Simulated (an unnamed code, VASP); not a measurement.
# Ta2BPSNO (Ta2NOS MXene under honeycomb BP, AB): VASP beside the unnamed code, part 2 of 2

Wanted: the spread between two codes on one cell, functional and k mesh. Of the first pair: The structure shown is the start of the unnamed-code relaxation below; VASP solves that cell, so the two are compared at the walk's first step.

VASP 6.6.1 and the unnamed code.

So far: Set-up; the unnamed code: relaxation, PBE with D3(BJ).

### 3. VASP: single point, PBE with D3(BJ), start cell, pair 1

Level of this step: PBE with D3(BJ), zero-moment start; plane waves and PAW (S, Ta_pv, N, O, P, B) (VASP).

The same cell, functional, mesh and smearing now go to VASP, with its own data sets.

Lines of VASP's logs that name or quote its potential files are left out.

The input, INCAR:

```
SYSTEM = Ta2BPSNO
PREC = Accurate
ENCUT = 520
EDIFF = 1E-06
NELM = 200
ISMEAR = -1
SIGMA = 0.05
LREAL = .FALSE.
ALGO = Normal
GGA = PE
IVDW = 12
NBANDS = 34
ISPIN = 2
MAGMOM = 0 -0 0 -0 -0 0 0
LASPH = .TRUE.
LMAXMIX = 4
LORBIT = 11
LWAVE = .FALSE.
LCHARG = .FALSE.
ISIF = 2
LDIPOL = .TRUE.
IDIPOL = 3
DIPOL = 0.5 0.5 0.306
LVHAR = .TRUE.
GGA_COMPAT = .FALSE.
NELMDL = -8
KPAR = 2
```

The input, POSCAR:

```
Ta2BPSNO
1.0
    3.1822900000      0.0000000000      0.0000000000
   -1.5911450000      2.7559440000      0.0000000000
    0.0000000000      0.0000000000     40.9658520000
S Ta N O P B
1 2 1 1 1 1
Direct
    0.3333333333      0.6666666667      0.1952845995
    0.6666666667      0.3333333333      0.2398917030
    0.3333333333      0.6666666667      0.3006600473
    0.0000000000      0.0000000000      0.2702758873
    0.6666666667      0.3333333333      0.3303465042
    0.0000000000      0.0000000000      0.4047987578
    0.6666666667      0.3333333333      0.4047987578
```

The input, KPOINTS:

```
Automatic mesh
0
Gamma
12 12 1
0 0 0
```

Potentials, in the order of the species: S, Ta_pv, N, O, P and B (PBE family, release 64).

Started as:

```sh
$ mpirun -np 2 vasp_std
```

Numbers of over 12 decimals in the logs are rounded to 6 here.

The program printed:

```text
[banner, memory and clock lines left out]
running    2 mpi-ranks, on    1 nodes
 distrk:  each k-point on    1 cores,    2 groups
 distr:  one band on    1 cores,    1 groups

 POSCAR found type information on POSCAR S TaN O P B
 POSCAR found :  6 types and       7 ions
 LDA part: xc-table for (Slater+PW92), standard interpolation
 POSCAR, INCAR and KPOINTS ok, starting setup
 FFT: planning ... GRIDC
 FFT: planning ... GRID_SOFT
 FFT: planning ... GRID
 WAVECAR not read
 entering main loop
       N       E                     dE             d eps       ncg     rms          rms(c)
DAV:   1     0.358037100670E+03    0.35804E+03   -0.21389E+04  3064   0.108E+03
DAV:   2    -0.231205175306E+02   -0.38116E+03   -0.36645E+03  3488   0.258E+02
DAV:   3    -0.655798170177E+02   -0.42459E+02   -0.41692E+02  3234   0.842E+01
DAV:   4    -0.670473546963E+02   -0.14675E+01   -0.14535E+01  3456   0.170E+01
DAV:   5    -0.670914436260E+02   -0.44089E-01   -0.43957E-01  3552   0.273E+00
DAV:   6    -0.670928664465E+02   -0.14228E-02   -0.14217E-02  3640   0.494E-01
DAV:   7    -0.670928969603E+02   -0.30514E-04   -0.30503E-04  3608   0.691E-02
DAV:   8    -0.670928980190E+02   -0.10586E-05   -0.10586E-05  3656   0.128E-02    0.305E+01
DAV:   9    -0.612865007792E+02    0.58064E+01   -0.32800E+01  3100   0.300E+01    0.144E+01
DAV:  10    -0.774548294509E+02   -0.16168E+02   -0.79350E+01  3984   0.376E+01    0.175E+01
DAV:  11    -0.659794762667E+02    0.11475E+02   -0.32909E+02  3972   0.327E+01    0.112E+01
DAV:  12    -0.609191077059E+02    0.50604E+01   -0.19152E+01  3188   0.192E+01    0.590E+00
DAV:  13    -0.599138267189E+02    0.10053E+01   -0.23973E+00  3302   0.799E+00    0.305E+00
DAV:  14    -0.597938167011E+02    0.12001E+00   -0.41263E-01  3300   0.305E+00    0.200E+00
[...]
DAV:  42    -0.595987415360E+02    0.12845E-03   -0.38133E-04  2960   0.755E-02    0.563E-02
DAV:  43    -0.595987359530E+02    0.55829E-05   -0.78950E-05  3152   0.349E-02    0.224E-02
DAV:  44    -0.595987391022E+02   -0.31491E-05   -0.45303E-06  3132   0.954E-03    0.151E-02
DAV:  45    -0.595987435312E+02   -0.44290E-05   -0.32109E-06  2730   0.781E-03    0.710E-03
DAV:  46    -0.595987462368E+02   -0.27056E-05   -0.78097E-07  2192   0.363E-03    0.548E-03
DAV:  47    -0.595987480269E+02   -0.17901E-05   -0.36620E-07  1974   0.244E-03    0.606E-03
DAV:  48    -0.595987494138E+02   -0.13869E-05   -0.25631E-07  2004   0.195E-03    0.602E-03
DAV:  49    -0.595987499136E+02   -0.49981E-06   -0.65131E-08  1836   0.103E-03
   1 F= -.61506458E+02 E0= -.61499851E+02  d E =-.132142E-01  mag=     0.0002
```

Parts of OUTCAR (step 3):

```text
ion  position               nearest neighbor table
   1  0.333  0.667  0.195-   2 2.59   2 2.59   2 2.59
   2  0.667  0.333  0.240-   4 2.22   4 2.22   4 2.22   1 2.59   1 2.59   1 2.59   3 3.09   3 3.09
                             3 3.09
   3  0.333  0.667  0.301-   5 2.20   5 2.20   5 2.20   4 2.22   4 2.22   4 2.22   2 3.09   2 3.09
                             2 3.09
   4  0.000  0.000  0.270-   3 2.22   3 2.22   3 2.22   2 2.22   2 2.22   2 2.22
   5  0.667  0.333  0.330-   3 2.20   3 2.20   3 2.20
   6  0.000  0.000  0.405-   7 1.84   7 1.84   7 1.84
   7  0.667  0.333  0.405-   6 1.84   6 1.84   6 1.84

  LATTYP: Found a hexagonal cell.
 ALAT       =     3.1822900000
 C/A-ratio  =    12.8730731643

 Subroutine GETGRP returns: Found  6 space group operations
 (whereof  6 operations were pure point group operations)

The static configuration has the point symmetry C_3v.

 Found     19 irreducible k-points:

   k-points           NKPTS =     19   k-points in BZ     NKDIM =     19   number of bands    NBANDS=     34

   dimension x,y,z NGX =    24 NGY =   24 NGZ =  320
   dimension x,y,z NGXF=    48 NGYF=   48 NGZF=  640

   ENCUT  =  520.0 eV  38.22 Ry    6.18 a.u.   5.92  5.92 76.17*2*pi/ulx,y,z

   NELECT =      47.0000    total number of electrons

 k-points in reciprocal lattice and weights: Automatic mesh
   0.00000000  0.00000000  0.00000000       0.007
   0.08333333  0.00000000  0.00000000       0.042
   0.16666667  0.00000000  0.00000000       0.042
   0.25000000  0.00000000  0.00000000       0.042
   0.33333333  0.00000000  0.00000000       0.042
   0.41666667  0.00000000  0.00000000       0.042
   0.50000000  0.00000000  0.00000000       0.021
   0.08333333  0.08333333  0.00000000       0.042
   0.16666667  0.08333333  0.00000000       0.083
[...]
0.33333333  0.25000000  0.00000000       0.083
   0.33333333  0.33333333  0.00000000       0.014

 dipolmoment           0.000000      0.000000      0.004347 electrons x Angstroem

 average (electrostatic) potential at core
       1 -93.8129       2 -46.1877       3 -46.9192       4 -73.0967       5 -78.5322
       6 -90.3850       7 -34.4148

 E-fermi :  -2.1110

 spin component 1
 k-point     1 :       0.0000    0.0000    0.0000
  band No.  band energies     occupation
    ...
     21      -3.2865      1.00000
     22      -3.2865      1.00000
     23      -3.0180      1.00000
     24      -2.7242      1.00000
     25      -2.7242      1.00000
     26      -1.4785      0.00000
     27      -0.9235      0.00000
     28      -0.9235      0.00000
     29       0.2210      0.00000
     30       0.2517      0.00000
    ...

 k-point     2 :       0.0833    0.0000    0.0000
  band No.  band energies     occupation
    ...
     21      -3.8618      1.00000
     22      -3.4462      1.00000
     23      -3.1569      1.00000
     24      -2.4836      0.99942
     25      -2.4705      0.99925
     26      -1.3528      0.00000
     27      -0.8405      0.00000
     28      -0.8080      0.00000
     29       0.0305      0.00000
     30       0.2898      0.00000
    ...

 k-point     3 :       0.1667    0.0000    0.0000
  band No.  band energies     occupation
    ...
     21      -4.3572      1.00000
     22      -3.7281      1.00000
     23      -3.5832      1.00000
     24      -2.1412      0.64663
     25      -2.1397      0.63971
     26      -1.3252      0.00000
     27      -0.4784      0.00000
     28      -0.4132      0.00000
     29       0.0839      0.00000
     30       0.3900      0.00000
    ...

 k-point     4 :       0.2500    0.0000    0.0000
  band No.  band energies     occupation
    ...
     19      -5.3199      1.00000
     20      -5.0279      1.00000
     21      -4.8849      1.00000
     22      -4.2574      1.00000
     23      -3.6653      1.00000
     24      -1.8020      0.00206
     25      -1.6701      0.00015
     26      -1.3710      0.00000
     27      -0.2282      0.00000
     28       0.0823      0.00000
    ...

 k-point     5 :       0.3333    0.0000    0.0000
  band No.  band energies     occupation
    ...
     19      -5.5512      1.00000
     20      -5.3194      1.00000
     21      -4.7800      1.00000
     22      -4.2521      1.00000
     23      -3.7539      1.00000
     24      -1.6058      0.00004
     25      -1.1546      0.00000
     26      -0.9972      0.00000
     27       0.1250      0.00000
     28       0.4349      0.00000
    ...

 k-point     6 :       0.4167    0.0000    0.0000
  band No.  band energies     occupation
    ...
     19      -5.5971      1.00000
     20      -5.5472      1.00000
     21      -4.8850      1.00000
     22      -3.8199      1.00000
     23      -3.5032      1.00000
     24      -1.6905      0.00022
     25      -0.5527      0.00000
     26      -0.3530      0.00000
     27       0.1791      0.00000
     28       0.5597      0.00000
    ...

 Edisp (eV)   -1.90771

  Total      -3.88529    -3.88529   -11.90431    -0.00000     0.00000     0.00000
  in kB     -17.32613   -17.32613   -53.08632    -0.00000     0.00000     0.00000
  external pressure =      -29.25 kB  Pullay stress =        0.00 kB

  energy-cutoff  :      520.00
  volume of cell :      359.28
      direct lattice vectors                 reciprocal lattice vectors
     3.182290000  0.000000000  0.000000000     0.314239117  0.181426038  0.000000000
    -1.591145000  2.755944000  0.000000000     0.000000000  0.362852075  0.000000000
     0.000000000  0.000000000 40.965852000     0.000000000  0.000000000  0.024410575

 POSITION                                       TOTAL-FORCE (eV/Angst)
 -----------------------------------------------------------------------------------
     -0.00000      1.83730      8.00000         0.000000     -0.000000      2.622162
      1.59115      0.91865      9.82737         0.000000      0.000000     -1.202966
     -0.00000      1.83730     12.31680        -0.000000      0.000000      0.170396
      0.00000      0.00000     11.07208        -0.000000      0.000000      0.689347
      1.59115      0.91865     13.53293        -0.000000      0.000000     -2.316804
      0.00000      0.00000     16.58293         0.000000      0.000000      0.032743
      1.59115      0.91865     16.58293        -0.000000     -0.000000      0.005122
 -----------------------------------------------------------------------------------
    total drift:                               -0.000000     -0.000000      0.000157

  FREE ENERGIE OF THE ION-ELECTRON SYSTEM (eV)
  ---------------------------------------------------
  free  energy   TOTEN  =       -61.5064579401 eV

  energy  without entropy=      -61.4932437718  energy(sigma->0) =      -61.49985086

 vacuum level on the upper side and lower side of the slab         3.083         2.993

 total charge
# of ion       s       p       d       tot
------------------------------------------
    1        1.367   2.305   0.000   3.672
    2        0.273   6.191   2.333   8.798
    3        0.265   6.196   2.231   8.692
    4        1.233   2.489   0.000   3.723
    5        1.572   3.369   0.000   4.942
    6        0.994   1.640   0.000   2.634
    7        0.707   1.276   0.000   1.983
--------------------------------------------------
tot          6.412  23.467   4.564  34.443

 magnetization (x)
# of ion       s       p       d       tot
------------------------------------------
    1       -0.000   0.000   0.000   0.000
    2       -0.000  -0.000   0.000   0.000
    3        0.000   0.000   0.000   0.000
    4       -0.000  -0.000   0.000  -0.000
    5       -0.000  -0.000   0.000  -0.000
    6       -0.000   0.000   0.000  -0.000
    7       -0.000  -0.000   0.000  -0.000
--------------------------------------------------
tot         -0.000  -0.000   0.000   0.000

[... 5 further parts left out ...]
```

This run allows spin, but its moments start at zero, where symmetry between the spins tends to hold them. Its electron count is odd, so without a moment it is a metal by construction.

### 4. Side by side

Known differences besides the potentials themselves: the unnamed code cuts the interaction across the vacuum, VASP repeats the sheet with a dipole correction (LDIPOL); the data sets hold 51 valence electrons in the unnamed code (on its default PAW (the set named soft_2) files) and 47 in VASP; the cutoff is 420 eV in the unnamed code and 520 eV in VASP. Total energies have different zeros and are not compared.

Forces (eV/Å; atoms numbered as in POSCAR):

| atom | unnamed code x, y, z | VASP x, y, z |
| --- | --- | --- |
| S1 | 0.000, 0.000, 2.624 | 0.000, 0.000, 2.622 |
| Ta2 | 0.000, 0.000, -1.168 | 0.000, 0.000, -1.203 |
| Ta3 | 0.000, 0.000, 0.179 | 0.000, 0.000, 0.170 |
| N4 | 0.000, 0.000, 0.691 | 0.000, 0.000, 0.689 |
| O5 | 0.000, 0.000, -2.363 | 0.000, 0.000, -2.317 |
| P6 | 0.000, 0.000, 0.032 | 0.000, 0.000, 0.033 |
| B7 | 0.000, 0.000, 0.006 | 0.000, 0.000, 0.005 |

The forces differ by 13 meV/Å r.m.s., which is 1.5 % of the r.m.s. force of 0.822 eV/Å (both taken over all components). Moments aren't recorded for both runs of this pair, so they may hold unlike magnetic states. Where the cell holds vacuum, a pressure given here is an average over it and none of the material.

### 5. The unnamed code: relaxation, PBE with D3(BJ)

This run makes the geometry at which the two programs are then compared.

The structure compared here is the end of the unnamed-code relaxation.

This is the run of step 2 again, met here at its other cell.

### 6. VASP: single point, PBE with D3(BJ), relaxed cell, pair 2

The same cell, functional, mesh and smearing now go to VASP, with its own data sets.

INCAR is that of step 3.

The input, POSCAR:

```
Ta2BPSNO
1.0
    3.1953606426      0.0000000000      0.0000000000
   -1.5976803213      2.7672634908      0.0000000000
    0.0000000000      0.0000000000     40.9658518785
S Ta N O P B
1 2 1 1 1 1
Direct
    0.3333333333      0.6666666667      0.2023851981
    0.6666666667      0.3333333333      0.2419372539
    0.3333333333      0.6666666667      0.2991900985
    0.0000000000      0.0000000000      0.2721179496
    0.6666666667      0.3333333333      0.3247099650
    0.0000000000      0.0000000000      0.4028763644
    0.6666666667      0.3333333333      0.4028394206
```

KPOINTS is that of step 3.

Started as:

```sh
$ mpirun -np 2 vasp_std
```

The program printed:

```text
[... set-up lines as in an earlier step ...]
 entering main loop
       N       E                     dE             d eps       ncg     rms          rms(c)
DAV:   1     0.366146983300E+03    0.36615E+03   -0.21484E+04  3080   0.108E+03
DAV:   2    -0.234269914535E+02   -0.38957E+03   -0.37355E+03  3516   0.260E+02
DAV:   3    -0.660445884129E+02   -0.42618E+02   -0.41878E+02  3252   0.855E+01
DAV:   4    -0.674723287786E+02   -0.14277E+01   -0.14166E+01  3452   0.170E+01
[...]
DAV:  32    -0.601993196924E+02   -0.42132E-05   -0.10038E-07  1888   0.162E-03    0.968E-04
DAV:  33    -0.601993323152E+02   -0.12623E-04   -0.98486E-07  2380   0.250E-03    0.720E-04
DAV:  34    -0.601993332795E+02   -0.96439E-06   -0.62777E-08  2104   0.107E-03
   1 F= -.62152242E+02 E0= -.62146932E+02  d E =-.106200E-01  mag=     0.0000
```

OUTCAR, selected parts (step 6):

```text
 Edisp (eV)   -1.95291

  Total       0.15932     0.15932     0.10020    -0.00000     0.00000    -0.00000
  in kB       0.70469     0.70469     0.44321    -0.00000     0.00000    -0.00000
  external pressure =        0.62 kB  Pullay stress =        0.00 kB

 POSITION                                       TOTAL-FORCE (eV/Angst)
 -----------------------------------------------------------------------------------
     -0.00000      1.84484      8.29088        -0.000000      0.000000     -0.004189
      1.59768      0.92242      9.91117        -0.000000     -0.000000     -0.038807
     -0.00000      1.84484     12.25658        -0.000000      0.000000      0.002697
      0.00000      0.00000     11.14754        -0.000000      0.000000     -0.006841
      1.59768      0.92242     13.30202         0.000000      0.000000      0.047194
      0.00000      0.00000     16.50417        -0.000000      0.000000      0.000470
      1.59768      0.92242     16.50266         0.000000      0.000000     -0.000523
 -----------------------------------------------------------------------------------
    total drift:                               -0.000000     -0.000000      0.000155

  FREE ENERGIE OF THE ION-ELECTRON SYSTEM (eV)
  ---------------------------------------------------
  free  energy   TOTEN  =       -62.1522424271 eV

  energy  without entropy=      -62.1416223992  energy(sigma->0) =      -62.14693241

 magnetization (x)
# of ion       s       p       d       tot
------------------------------------------
    1       -0.000  -0.000   0.000  -0.000
    2       -0.000  -0.000  -0.000  -0.000
    3        0.000  -0.000  -0.000  -0.000
    4        0.000   0.000   0.000   0.000
    5        0.000  -0.000   0.000  -0.000
    6        0.000  -0.000   0.000  -0.000
    7        0.000   0.000   0.000   0.000
--------------------------------------------------
tot          0.000  -0.000  -0.000  -0.000

[... 1 part as in an earlier step ...]

[... 2 further parts left out ...]
[key lines of the parts left out:]
E-fermi :  -2.0207
```

### 7. Differences

What differs besides the data sets and the points named for the pairs above, as far as they apply: the data sets hold 51 valence electrons in the unnamed code (on its default PAW (the set named soft_2) files) and 47 in VASP. Total energies have different zeros and are not compared.

The largest component of a force difference here is 47 meV/Å. Where the cell holds vacuum, a pressure given here is an average over it and none of the material.

### 8. What came out

```yaml
r_m_s_force_difference_single_point_pbe_with_d3_bj_start_cell_pair_1: 1.5 % of the r.m.s. force
r_m_s_force_difference_single_point_pbe_with_d3_bj_relaxed_cell_pair_2: 13 meV/Å
```

In words: The r.m.s. force difference is 13 meV/Å (single point, PBE with D3(BJ), relaxed cell, pair 2), beyond the 12 meV/Å picked in this series as the mark of a large difference. The data sets hold unlike numbers of valence electrons (51 in the unnamed code and 47 in VASP), so part of the differences may come from the potentials. What causes the difference of the single point, PBE with D3(BJ), relaxed cell, pair 2 pair stays open here. How closely two codes agree says nothing of how well the functional describes the real material.

[Lines on the potential files, build, host, timing and source positions are cut from VASP's logs without a mark.]

[Logs are printed without paths, hosts, clocks, repeated set-up lines and the standing remarks that a program may print on its own settings, such as how far it seeks lower states.]

[Hosts, paths, dates, database ids (printed as entryN), source tags and the programs' standing remarks are cut or masked in the printed files.]

[VASP runs that did not converge can be left out without a line of their own.]
